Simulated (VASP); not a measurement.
Calculation: PBE GGA, VASP's PBE PAW potentials (set 64) (plane waves; VASP 6.6.1).

VASP ran on this input.

INCAR:
```
! general
SYSTEM   =  Ge(100) with 4 H
PREC     =  Normal
ENCUT    =  450   ! plane-wave cut-off (eV)
LREAL    =  Auto   ! projection in real space or not
LASPH    =  .TRUE.
SYMPREC  =  1E-4

! electronic loop
EDIFF    =  1E-6
NELM     =  100   ! most electronic steps
NELMIN   =  4
ALGO     =  Normal
LMAXMIX  =  4   ! l cut-off of mixed one-centre charges

! smearing
ISMEAR   =  0   ! Gaussian
SIGMA    =  0.05   ! width (eV)

! functional
GGA      =  PE

! output
LWAVE    =  .FALSE.
LCHARG   =  .FALSE.
LORBIT   =  11   ! lm-projected
LVHAR    =  .TRUE.

! other
LDIPOL   =  .TRUE.
IDIPOL   =  3
DIPOL    =  0.5 0.5 0.5
```

File KPOINTS:
```
Automatic mesh
0
Gamma
4 4 1
0 0 0
```

**POSCAR**
```
Ge(100) with 4 H
8.145870
  1.0000000000   0.0000000000   0.0000000000
  0.0000000000   1.0000000000   0.0000000000
  0.0000000000   0.0000000000   3.3802650914
Ge H
32 12
Direct
  0.0000000000   0.0000000000   0.3064933715
  0.2500000000   0.0000000000   0.3577567019
  0.2500000000   0.2435850692   0.4126092514
  0.0000000000   0.2425282141   0.4649607642
  0.0000000000   0.0000000000   0.5215664659
  0.2500000000   0.0000000000   0.5753461443
  0.2500000000   0.2657368422   0.6225972174
  0.0000000000   0.3446858311   0.6690382626
  0.0000000000   0.5000000000   0.3116824882
  0.2500000000   0.5000000000   0.3628274504
  0.2500000000   0.7564149308   0.4126092514
  0.0000000000   0.7574717859   0.4649607642
  0.0000000000   0.5000000000   0.5133028550
  0.2500000000   0.5000000000   0.5643430983
  0.2500000000   0.7342631578   0.6225972174
  0.0000000000   0.6553141689   0.6690382626
  0.5000000000   0.0000000000   0.3064933715
  0.7500000000   0.0000000000   0.3577567019
  0.7500000000   0.2435850692   0.4126092514
  0.5000000000   0.2425282141   0.4649607642
  0.5000000000   0.0000000000   0.5215664659
  0.7500000000   0.0000000000   0.5753461443
  0.7500000000   0.2657368422   0.6225972174
  0.5000000000   0.3446858311   0.6690382626
  0.5000000000   0.5000000000   0.3116824882
  0.7500000000   0.5000000000   0.3628274504
  0.7500000000   0.7564149308   0.4126092514
  0.5000000000   0.7574717859   0.4649607642
  0.5000000000   0.5000000000   0.5133028550
  0.7500000000   0.5000000000   0.5643430983
  0.7500000000   0.7342631578   0.6225972174
  0.5000000000   0.6553141689   0.6690382626
  0.0000000000   0.1506969472   0.2720002974
  0.0000000000   0.8493030528   0.2720002974
  0.0000000000   0.6504839811   0.2772553764
  1.0000000000   0.3495160189   0.2772553764
  0.5000000000   0.1506969472   0.2720002974
  0.5000000000   0.8493030528   0.2720002974
  0.5000000000   0.6504839811   0.2772553764
  0.5000000000   0.3495160189   0.2772553764
  0.0000000000   0.2778838088   0.7224155427
  0.0000000000   0.7221161912   0.7224155427
  0.5000000000   0.2778838088   0.7224155427
  0.5000000000   0.7221161912   0.7224155427
```

POTCAR, in this order: Ge H (PBE.64 set). Program: vasp_std. Read from the step before: WAVECAR.

What VASP printed:

**OSZICAR**
```
       N       E                     dE             d eps       ncg     rms          rms(c)
DAV:   1    -0.180224424060E+03   -0.18022E+03   -0.20458E-06  1650   0.573E-03    0.136E-03
DAV:   2    -0.180224423729E+03    0.33154E-06   -0.83611E-07  1346   0.371E-03    0.516E-04
DAV:   3    -0.180224423695E+03    0.34323E-07   -0.30067E-07   998   0.175E-03    0.427E-04
DAV:   4    -0.180224423706E+03   -0.10991E-07   -0.14448E-07   932   0.100E-03
   1 F= -.18022442E+03 E0= -.18022442E+03  d E =-.117229E-12
```

File OUTCAR:
```
------------------------ aborting loop because EDIFF is reached ----------------------------------------
  FORCE on cell =-STRESS in cart. coord.  units (eV):
  Direction    XX          YY          ZZ          XY          YZ          ZX
  --------------------------------------------------------------------------------------
  Total        1.7949514      5.3831556     -0.7438380      0.0000000      0.0000000      0.0000000
  in kB        1.5739832      4.7204601     -0.6522675      0.0000000      0.0000000      0.0000000
  external PRESSURE =       1.8807253 kB  Pullay stress =       0.0000000 kB
  volume of cell :     1827.10
      direct lattice vectors                 reciprocal lattice vectors
     8.145870000  0.000000000  0.000000000     0.122761596  0.000000000  0.000000000
     0.000000000  8.145870000  0.000000000     0.000000000  0.122761596  0.000000000
     0.000000000  0.000000000 27.535200000     0.000000000  0.000000000  0.036317150
 POSITION                                       TOTAL-FORCE (eV/Angst)
 -----------------------------------------------------------------------------------
      0.00000      0.00000      8.43936         0.000000     -0.000000     -0.026603
      2.03647      0.00000      9.85090        -0.000000     -0.000000      0.011400
      2.03647      1.98421     11.36128        -0.000000     -0.004000     -0.013720
      0.00000      1.97560     12.80279        -0.000000     -0.007030      0.029078
      0.00000      0.00000     14.36144        -0.000000     -0.000000      0.016891
      2.03647      0.00000     15.84227         0.000000     -0.000000      0.016215
      2.03647      2.16466     17.14334        -0.000000      0.009571     -0.002897
      0.00000      2.80777     18.42210        -0.000000     -0.010471      0.014953
      0.00000      4.07294      8.58224        -0.000000     -0.000000      0.006304
      2.03647      4.07294      9.99053        -0.000000     -0.000000     -0.004251
      2.03647      6.16166     11.36128         0.000000      0.004000     -0.013720
      0.00000      6.17027     12.80279        -0.000000      0.007030      0.029078
      0.00000      4.07294     14.13390        -0.000000     -0.000000     -0.008284
      2.03647      4.07294     15.53930         0.000000     -0.000000     -0.022776
      2.03647      5.98121     17.14334        -0.000000     -0.009571     -0.002897
      0.00000      5.33810     18.42210        -0.000000      0.010471      0.014953
      4.07294      0.00000      8.43936         0.000000     -0.000000     -0.026603
      6.10940      0.00000      9.85090        -0.000000     -0.000000      0.011400
      6.10940      1.98421     11.36128        -0.000000     -0.004000     -0.013720
      4.07294      1.97560     12.80279        -0.000000     -0.007030      0.029078
      4.07294      0.00000     14.36144        -0.000000     -0.000000      0.016891
      6.10940      0.00000     15.84227        -0.000000     -0.000000      0.016215
      6.10940      2.16466     17.14334        -0.000000      0.009571     -0.002897
      4.07294      2.80777     18.42210         0.000000     -0.010471      0.014953
      4.07294      4.07294      8.58224        -0.000000     -0.000000      0.006304
      6.10940      4.07294      9.99053        -0.000000     -0.000000     -0.004251
      6.10940      6.16166     11.36128        -0.000000      0.004000     -0.013720
      4.07294      6.17027     12.80279         0.000000      0.007030      0.029078
      4.07294      4.07294     14.13390        -0.000000     -0.000000     -0.008284
      6.10940      4.07294     15.53930         0.000000     -0.000000     -0.022776
      6.10940      5.98121     17.14334        -0.000000     -0.009571     -0.002897
      4.07294      5.33810     18.42210        -0.000000      0.010471      0.014953
      0.00000      1.22756      7.48958        -0.000000      0.000599     -0.005404
      0.00000      6.91831      7.48958        -0.000000     -0.000599     -0.005404
      0.00000      5.29876      7.63428        -0.000000      0.015497     -0.001346
      0.00000      2.84711      7.63428        -0.000000     -0.015497     -0.001346
      4.07294      1.22756      7.48958        -0.000000      0.000599     -0.005404
      4.07294      6.91831      7.48958        -0.000000     -0.000599     -0.005404
      4.07294      5.29876      7.63428        -0.000000      0.015497     -0.001346
      4.07294      2.84711      7.63428        -0.000000     -0.015497     -0.001346
      0.00000      2.26361     19.89186        -0.000000      0.001434     -0.015111
      0.00000      5.88226     19.89186        -0.000000     -0.001434     -0.015111
      4.07294      2.26361     19.89186        -0.000000      0.001434     -0.015111
      4.07294      5.88226     19.89186         0.000000     -0.001434     -0.015111
 -----------------------------------------------------------------------------------
    total drift:                                0.000000      0.000000     -0.011068
  FREE ENERGIE OF THE ION-ELECTRON SYSTEM (eV)
  ---------------------------------------------------
  free  energy   TOTEN  =      -180.2244237056 eV

  energy  without entropy=     -180.2244237056  energy(sigma->0) =     -180.22442371

 total charge

# of ion       s       p       d       tot
------------------------------------------
    1        1.103   1.360   0.081   2.544
    2        1.122   1.235   0.053   2.410
    3        1.129   1.210   0.055   2.394
    4        1.132   1.206   0.054   2.393
    5        1.136   1.183   0.051   2.370
    6        1.136   1.165   0.052   2.353
    7        1.128   1.212   0.053   2.393
    8        1.108   1.268   0.065   2.442
    9        1.102   1.370   0.081   2.553
   10        1.123   1.233   0.053   2.409
   11        1.129   1.210   0.055   2.394
   12        1.132   1.206   0.054   2.393
   13        1.130   1.228   0.057   2.415
   14        1.130   1.234   0.056   2.420
   15        1.128   1.212   0.053   2.393
   16        1.108   1.268   0.065   2.442
   17        1.103   1.360   0.081   2.544
   18        1.122   1.235   0.053   2.410
   19        1.129   1.210   0.055   2.394
   20        1.132   1.206   0.054   2.393
   21        1.136   1.183   0.051   2.370
   22        1.136   1.165   0.052   2.353
   23        1.128   1.212   0.053   2.393
   24        1.108   1.268   0.065   2.442
   25        1.102   1.370   0.081   2.553
   26        1.123   1.233   0.053   2.409
   27        1.129   1.210   0.055   2.394
   28        1.132   1.206   0.054   2.393
   29        1.130   1.228   0.057   2.415
   30        1.130   1.234   0.056   2.420
   31        1.128   1.212   0.053   2.393
   32        1.108   1.268   0.065   2.442
   33        0.537   0.014   0.000   0.551
   34        0.537   0.014   0.000   0.551
   35        0.538   0.014   0.000   0.551
   36        0.538   0.014   0.000   0.551
   37        0.537   0.014   0.000   0.551
   38        0.537   0.014   0.000   0.551
   39        0.538   0.014   0.000   0.551
   40        0.538   0.014   0.000   0.551
...
```
(Selected blocks of OUTCAR.)

The cell is a thin slab with vacuum, built from Ge (diamond).
